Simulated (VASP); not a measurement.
# Ca2CuO3 (P1) in VASP: single point with r2SCAN+U

Aim: the single point of Ca2CuO3 with r2SCAN+U.

Everything below comes from runs of VASP 6.6.1. Logs are shortened: lines on timing, memory, paths and dates and some standing lists are left out, and cuts for length are marked.

**1. The cell of the first run**

The typed cell holds 6 atoms: a = 3.199 Å, b = 3.692 Å, c = 6.413 Å, α = 106.57°, β = 103.82°, γ = 90.26°.

**2. Single point, r2SCAN+U**

Input file POSCAR:

```
Ca2CuO3
1.0
    0.0159970000      0.0071900000      3.1991220000
    0.0030400000     -3.6917650000     -0.0083370000
    5.9410640000      1.8373650000     -1.5653540000
Ca Cu O
2 1 3
Direct
    0.7028990000      0.1326650000      0.3066110000
    0.3667850000      0.8602470000      0.6698220000
    0.0094590000      0.4863410000      0.0137800000
    0.8917660000      0.2773890000      0.6622920000
    0.2197800000      0.6644590000      0.3522120000
    0.9875390000      0.0270160000      0.9662570000
```

Input file INCAR.step1:

```
PREC = Accurate ; ENCUT = 520
ISMEAR = -1 ; SIGMA = 0.1
LREAL = F ; LASPH = T
NELM = 150 ; LMAXMIX = 4
LDAU = T ; LDAUTYPE = 1
LDAUL = -1 2 -1 ; LDAUU = 0 3.82 0
LDAUJ = 0 0.44 0 ; NBANDS = 34
GGA = PE ; ALGO = Normal
EDIFF = 1E-4 ; LWAVE = T
LCHARG = F
```

Input file INCAR.step2:

```
PREC = Accurate ; ENCUT = 520
EDIFF = 1E-7 ; ISMEAR = -1
SIGMA = 0.1 ; LREAL = F
LASPH = T ; NELM = 150
ALGO = Normal ; ISIF = 2
LWAVE = F ; LCHARG = F
LMAXMIX = 4 ; LDAU = T
LDAUTYPE = 1 ; LDAUL = -1 2 -1
LDAUU = 0 3.82 0 ; LDAUJ = 0 0.44 0
LDAUPRINT = 1 ; METAGGA = R2SCAN
LMIXTAU = T ; NBANDS = 34
ISTART = 1
```

Input file KPOINTS:

```
Automatic mesh
0
Gamma
  6 5 3
  0 0.5 0.5
```

Potentials or basis: VASP PAW PBE potentials, release 64 (Ca_sv, Cu, O).

Launch:

```sh
> cat potpaw_PBE.64/Ca_sv/POTCAR potpaw_PBE.64/Cu/POTCAR potpaw_PBE.64/O/POTCAR > POTCAR
> cp INCAR.step1 INCAR
> mpirun -np 1 vasp_std > vasp.out
> cp INCAR.step2 INCAR
> mpirun -np 1 vasp_std > vasp.out
```

OUTCAR:

```text
PREC = Accurate
   ENCUT = 520
   EDIFF = 1E-7
   ISMEAR = -1
   LREAL = F
   LASPH = T
   NELM = 150
   ISIF = 2
   METAGGA = R2SCAN
   ISTART = 1

 ion  position               nearest neighbor table
   1  0.703  0.133  0.307-   4 2.12   5 2.43   5 2.44   5 2.47   6 2.49   5 2.50   3 2.91   3 2.92
                             2 3.15
   2  0.367  0.860  0.670-   5 1.90   4 2.17   4 2.29   6 2.34   6 2.43   1 3.15
   3  0.009  0.486  0.014-   6 1.63   5 2.02   4 2.10   6 2.10   1 2.91   1 2.92
   4  0.892  0.277  0.662-   3 2.10   1 2.12   2 2.17   2 2.29
   5  0.220  0.664  0.352-   2 1.90   3 2.02   1 2.43   1 2.44   1 2.47   1 2.50
   6  0.988  0.027  0.966-   3 1.63   3 2.10   2 2.34   2 2.43   1 2.49

  LATTYP: Found a triclinic cell.
 ALAT       =     8.2978483742
 B/A-ratio  =     1.4342658685
 C/A-ratio  =     0.4449075831
 COS(alpha) =     0.0016392584
 COS(beta)  =     0.6676691698
 COS(gamma) =     0.7201635452

  Lattice vectors:

 A1 = (  -5.9631410000,   5.5389750000,  -1.6170940000)
 A2 = ( -11.9011650000,   0.0098450000,  -0.0600770000)
 A3 = (  -0.0030400000,   3.6917650000,   0.0083370000)

Analysis of symmetry for initial positions (statically):
=====================================================================
 Subroutine PRICEL returns:
 Original cell was already a primitive cell.

 Routine SETGRP: Setting up the symmetry group for a
 triclinic supercell.

 Subroutine GETGRP returns: Found  1 space group operations
 (whereof  1 operations were pure point group operations)
 out of a pool of  2 trial point group operations.

The static configuration has the point symmetry C_1 .

Analysis of symmetry for dynamics (positions and initial velocities):
=====================================================================
 Subroutine PRICEL returns:
 Original cell was already a primitive cell.

 Routine SETGRP: Setting up the symmetry group for a
[... 164 lines left out ...]
  0.0000 -0.0008  0.0011  0.9625  0.0002
 -0.0220  0.0029 -0.0129  0.0002  0.8215

spin component  2

  0.9748  0.0008 -0.0032  0.0000 -0.0220
  0.0008  0.9728 -0.0002 -0.0008  0.0029
 -0.0032 -0.0002  0.9263  0.0011 -0.0129
  0.0000 -0.0008  0.0011  0.9625  0.0002
 -0.0220  0.0029 -0.0129  0.0002  0.8215

 occupancies and eigenvectors

  o =  0.8167  v =  0.1391 -0.0188  0.1198 -0.0024  0.9828  0.0000  0.0000  0.0000  0.0000  0.0000      0.0000  0.0000  0.0000  0.0000  0.0000  0.0000  0.0000  0.0000  0.0000  0.0000
  o =  0.8167  v =  0.0000  0.0000  0.0000  0.0000  0.0000  0.1391 -0.0188  0.1198 -0.0024  0.9828      0.0000  0.0000  0.0000  0.0000  0.0000  0.0000  0.0000  0.0000  0.0000  0.0000
  o =  0.9278  v =  0.0000  0.0000  0.0000  0.0000  0.0000 -0.0098 -0.0107 -0.9919  0.0305  0.1222      0.0000  0.0000  0.0000  0.0000  0.0000  0.0000  0.0000  0.0000  0.0000  0.0000
  o =  0.9278  v = -0.0098 -0.0107 -0.9919  0.0305  0.1222  0.0000  0.0000  0.0000  0.0000  0.0000      0.0000  0.0000  0.0000  0.0000  0.0000  0.0000  0.0000  0.0000  0.0000  0.0000
  o =  0.9625  v =  0.0025  0.0813  0.0297  0.9962  0.0001  0.0000  0.0000  0.0000  0.0000  0.0000      0.0000  0.0000  0.0000  0.0000  0.0000  0.0000  0.0000  0.0000  0.0000  0.0000
  o =  0.9625  v =  0.0000  0.0000  0.0000  0.0000  0.0000  0.0025  0.0813  0.0297  0.9962  0.0001      0.0000  0.0000  0.0000  0.0000  0.0000  0.0000  0.0000  0.0000  0.0000  0.0000
  o =  0.9729  v =  0.0755 -0.9934  0.0087  0.0806 -0.0306  0.0000  0.0000  0.0000  0.0000  0.0000      0.0000  0.0000  0.0000  0.0000  0.0000  0.0000  0.0000  0.0000  0.0000  0.0000
  o =  0.9729  v =  0.0000  0.0000  0.0000  0.0000  0.0000  0.0755 -0.9934  0.0087  0.0806 -0.0306      0.0000  0.0000  0.0000  0.0000  0.0000  0.0000  0.0000  0.0000  0.0000  0.0000
  o =  0.9779  v =  0.0000  0.0000  0.0000  0.0000  0.0000  0.9874  0.0783 -0.0274 -0.0080 -0.1349      0.0000  0.0000  0.0000  0.0000  0.0000  0.0000  0.0000  0.0000  0.0000  0.0000
  o =  0.9779  v =  0.9874  0.0783 -0.0274 -0.0080 -0.1349  0.0000  0.0000  0.0000  0.0000  0.0000      0.0000  0.0000  0.0000  0.0000  0.0000  0.0000  0.0000  0.0000  0.0000  0.0000

 number of electron      49.0000001 magnetization

 Free energy of the ion-electron system (eV)
  ---------------------------------------------------
  ext. energy  EPLUGINS =         0.00000000
  ---------------------------------------------------
  free energy    TOTEN  =       -53.67233191 eV

  energy without entropy =      -53.62707501  energy(sigma->0) =      -53.64970346

 E-fermi :   4.7902     XC(G=0): -11.8797

 val. band max:        4.7142301110   @ k =   0.0000  -0.3000   0.1667
 cond. band min:       4.7941600034   @ k =   0.1667  -0.3000   0.1667
 fundamental gap:      0.0799298924
 Fermi energy:         4.7902358991

 k-point     1 :      -0.0000    0.1000    0.1667
  band No.  band energies     occupation
      1     -36.3206      2.00000
      2     -34.8722      2.00000
      3     -17.2426      2.00000
      4     -16.8246      2.00000
      5     -16.3992      2.00000
      6     -16.3414      2.00000
[... 877 lines left out ...]
     33      12.9145      0.00000
     34      13.1309      0.00000

 [... further k-points ...]

------------------------ aborting loop because EDIFF is reached ----------------------------------------

  FORCE on cell =-STRESS in cart. coord.  units (eV):
  Direction    XX          YY          ZZ          XY          YZ          ZX
  --------------------------------------------------------------------------------------
  -------------------------------------------------------------------------------------
  Total       12.5305172      9.8644285      4.6655793     -0.2882264      0.4306835     -0.1385402
  in kB      285.6726870    224.8907807    106.3666040     -6.5710299      9.8187900     -3.1584620
  external PRESSURE =     205.6433572 kB  Pullay stress =       0.0000000 kB

 VOLUME and BASIS-vectors are now :
 -----------------------------------------------------------------------------
  energy-cutoff  :      520.00
  volume of cell :       70.28
      direct lattice vectors                 reciprocal lattice vectors
     0.015997000  0.007190000  3.199122000     0.082449004 -0.000637082  0.312174917
     0.003040000 -3.691765000 -0.008337000     0.083800413 -0.270804568  0.000189593
     5.941064000  1.837365000 -1.565354000     0.168055135  0.000140284 -0.000840664

 POSITION                                       TOTAL-FORCE (eV/Angst)
 -----------------------------------------------------------------------------------
      1.83324      0.07864      1.76760        -1.253914     -0.421731     -0.336264
      3.98794     -1.94249      0.11771         5.685025      1.289821      0.150028
      0.08350     -1.77007      0.00464        -0.991564     -5.856988      0.595752
      3.94983      0.19923      1.81383         0.561636     -2.434334     -0.520590
      2.09805     -1.80430      0.14623        -5.806055      0.180517      0.000421
      5.75647      1.68273      1.64650         1.804872      7.242714      0.110654
 -----------------------------------------------------------------------------------
    total drift:                                0.022061     -0.008510      0.001489

  FREE ENERGIE OF THE ION-ELECTRON SYSTEM (eV)
  ---------------------------------------------------
  free  energy   TOTEN  =       -53.6723319057 eV

  energy  without entropy=      -53.6270750068  energy(sigma->0) =      -53.64970346
```

OSZICAR.step1:

```text
N       E                     dE             d eps       ncg     rms          rms(c)
DAV:   1     0.541892598849E+03    0.54189E+03   -0.23239E+04  3144   0.171E+03
DAV:   2     0.267410098645E+02   -0.51515E+03   -0.48250E+03  3276   0.459E+02
DAV:   3    -0.373776804108E+02   -0.64119E+02   -0.61918E+02  4626   0.154E+02
DAV:   4    -0.404733800604E+02   -0.30957E+01   -0.30694E+01  4728   0.333E+01
DAV:   5    -0.406424417547E+02   -0.16906E+00   -0.16891E+00  4984   0.621E+00    0.199E+01
DAV:   6    -0.357810596714E+02    0.48614E+01   -0.66210E+01  4648   0.135E+02    0.138E+01
DAV:   7    -0.318931269796E+02    0.38879E+01   -0.19056E+01  4344   0.826E+01    0.401E+00
DAV:   8    -0.319863140441E+02   -0.93187E-01   -0.25749E+00  4056   0.874E+00    0.226E+00
DAV:   9    -0.319569852455E+02    0.29329E-01   -0.23538E-01  5032   0.769E+00    0.522E-01
DAV:  10    -0.319620688344E+02   -0.50836E-02   -0.39417E-02  4480   0.147E+00    0.201E-01
DAV:  11    -0.319627380555E+02   -0.66922E-03   -0.32772E-03  4928   0.545E-01    0.765E-02
DAV:  12    -0.319629548348E+02   -0.21678E-03   -0.73550E-04  4496   0.464E-01    0.417E-02
DAV:  13    -0.319629735173E+02   -0.18683E-04   -0.69772E-05  2376   0.173E-01
   1 F= -.31962974E+02 E0= -.31939907E+02  d E =-.461323E-01
```

Wall time 6.2 min (1 thread of Intel Xeon Platinum 8259CL at 2.50GHz (Skylake/Cascade Lake), shared host); peak memory 0.25 GiB.

Results:

| Quantity | Value |
| --- | --- |
| Free energy | -53.6723 eV |
| Pressure | 20.6 GPa |
| Largest force | 7.465 eV/Å |
| Band gap on the k mesh | zero (an odd number of electrons rules out a gap without spin polarisation) |

Forces in eV/Å, atoms in the order of the input:
```
Ca  -1.254 -0.422 -0.336
Ca   5.685  1.290  0.150
Cu  -0.992 -5.857  0.596
O    0.562 -2.434 -0.521
O   -5.806  0.181  0.000
O    1.805  7.243  0.111
```

Eigenvalues of the final occupation matrices:
```csv
site,spin,trace,eigenvalues
site 3 d,1,4.66,0.82 0.93 0.96 0.97 0.98
site 3 d,2,4.66,0.82 0.93 0.96 0.97 0.98
```

Caveat: the cell stands under pressure; the PAW data sets were made with another functional, which shifts forces and pressure a little; an odd number of electrons without spin polarisation forces a metal; a magnetic or distorted state may lie lower; U without spin polarisation on a metal has little footing.
